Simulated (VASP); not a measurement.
Here is the system:

```xyz
3
Lattice="1.7036 -2.9507 0.0000 1.7036 2.9507 0.0000 0.0000 0.0000 6.1456" Properties=species:S:1:pos:R:3 pbc="T T T"
Ti     0.0000     0.0000     0.0000
S      1.7036     0.9836     1.4244
S      1.7036    -0.9836     4.7212
```

These are PBE GGA, VASP's PBE PAW potentials (set 64) (plane waves; VASP) values and carry that method's errors. Run with 480 eV cut-off, 10×10×6 Γ-centred mesh, first-order Methfessel-Paxton smearing of 0.10 eV, potentials Ti_sv S.

Without a dispersion term in the relaxation, distances and binding between the weakly bound layers, chains or molecules are unreliable, and so is what depends on them.

Each row applies one change to this cell, which was relaxed at other settings and keeps the small stress of the first row; at a fixed cut-off the stress holds a Pulay part, so it need not integrate to ΔE exactly. In the isotropic rows the ions keep their fractional coordinates and aren't relaxed, so the S–Ti–S layers themselves are stretched or squeezed along with the gaps between them. Stress is in GPa, positive when the cell is compressed.

```json
[
 {"change": "none", "ΔE (meV/atom)": "0.0", "σxx": "0.10", "σyy": "0.10", "σzz": "0.11", "largest shear component, with its sign (GPa)": "0.00"},
 {"change": "isotropic strain of +1.0 %", "ΔE (meV/atom)": "4.2", "σxx": "-2.42", "σyy": "-2.42", "σzz": "-2.37", "largest shear component, with its sign (GPa)": "0.00"},
 {"change": "uniaxial strain of +3.0 % along z with the ions relaxed", "ΔE (meV/atom)": "-1.1", "σxx": "0.17", "σyy": "0.17", "σzz": "0.10", "largest shear component, with its sign (GPa)": "0.00"},
 {"change": "isotropic strain of -3.0 %", "ΔE (meV/atom)": "53.1", "σxx": "9.99", "σyy": "9.99", "σzz": "9.69", "largest shear component, with its sign (GPa)": "0.00"}
]
```

Failed runs are left out, and for metals the shear rows, which the mesh's noise covers.

The compound is TiS2 in the 1T layered structure.
